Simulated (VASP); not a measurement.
Here is the system:

```
N4Si3
1.0
    7.92046     0.00000     0.00000
   -3.96023     6.85932     0.00000
    0.00000     0.00000     5.74078
Si N
12 16
Direct
  0.08184   0.56959   0.19640
  0.43041   0.51225   0.19640
  0.48775   0.91816   0.19640
  0.56959   0.08184   0.69640
  0.51225   0.43041   0.69640
  0.91816   0.48775   0.69640
  0.91377   0.16719   0.98848
  0.83281   0.74658   0.98848
  0.25342   0.08623   0.98848
  0.16719   0.91377   0.48848
  0.74658   0.83281   0.48848
  0.08623   0.25342   0.48848
  0.34445   0.39000   0.46907
  0.61000   0.95445   0.46907
  0.04555   0.65555   0.46907
  0.39000   0.34445   0.96907
  0.95445   0.61000   0.96907
  0.65555   0.04555   0.96907
  0.00000   0.00000   0.98901
  0.00000   0.00000   0.48901
  0.99638   0.31473   0.73485
  0.68527   0.68165   0.73485
  0.31835   0.00362   0.73485
  0.31473   0.99638   0.23485
  0.68165   0.68527   0.23485
  0.00362   0.31835   0.23485
  0.66667   0.33333   0.64075
  0.33333   0.66667   0.14075
```

Method: LDA (Ceperley-Alder, Perdew-Zunger), VASP's LDA PAW potentials (set 64) (plane waves; VASP). Settings: LREAL = Auto, 400 eV cut-off, 4×4×5 Γ-centred mesh, Gaussian smearing of 0.010 eV, potentials Si N.

At this cut-off the stress carries a Pulay error, which pulls relaxed volumes low. Energy and stress use the plane-wave basis of the starting cell.

The ions, cell shape and volume are relaxed. Which structure does the run end with?

```
N4Si3
1.0
    7.69906     0.00000     0.00000
   -3.84953     6.66758     0.00000
    0.00000     0.00000     5.58074
Si N
12 16
Direct
  0.08219   0.57065   0.19550
  0.42935   0.51154   0.19550
  0.48846   0.91781   0.19550
  0.57065   0.08219   0.69550
  0.51154   0.42935   0.69550
  0.91781   0.48846   0.69550
  0.91423   0.16768   0.98933
  0.83232   0.74654   0.98933
  0.25346   0.08577   0.98933
  0.16768   0.91423   0.48933
  0.74654   0.83232   0.48933
  0.08577   0.25346   0.48933
  0.34407   0.38918   0.46828
  0.61082   0.95488   0.46828
  0.04512   0.65593   0.46828
  0.38918   0.34407   0.96828
  0.95488   0.61082   0.96828
  0.65593   0.04512   0.96828
  0.00000   0.00000   0.99005
  0.00000   0.00000   0.49005
  0.99687   0.31578   0.73597
  0.68422   0.68109   0.73597
  0.31891   0.00313   0.73597
  0.31578   0.99687   0.23597
  0.68109   0.68422   0.23597
  0.00313   0.31891   0.23597
  0.66667   0.33333   0.63888
  0.33333   0.66667   0.13888
```
Space group P31c (159), at a tolerance of 0.03 Å.

How do energy and volume change from the first to the last step?

The energy (σ→0) changes by -61.3 meV/atom and the volume by -8.1 %, in 18 ionic steps.

The structure is α-Si3N4 from a computed database, with its cell stretched before the run. Part of the drop in energy and volume only undoes that stretch. Symmetry was kept, so distortions that lower it aren't found. The run is one of a series of settings (EDIFFG = -0.01, IBRION = 2, ISIF = 3, NSW = 50 against the base run), some of them coarse on purpose.
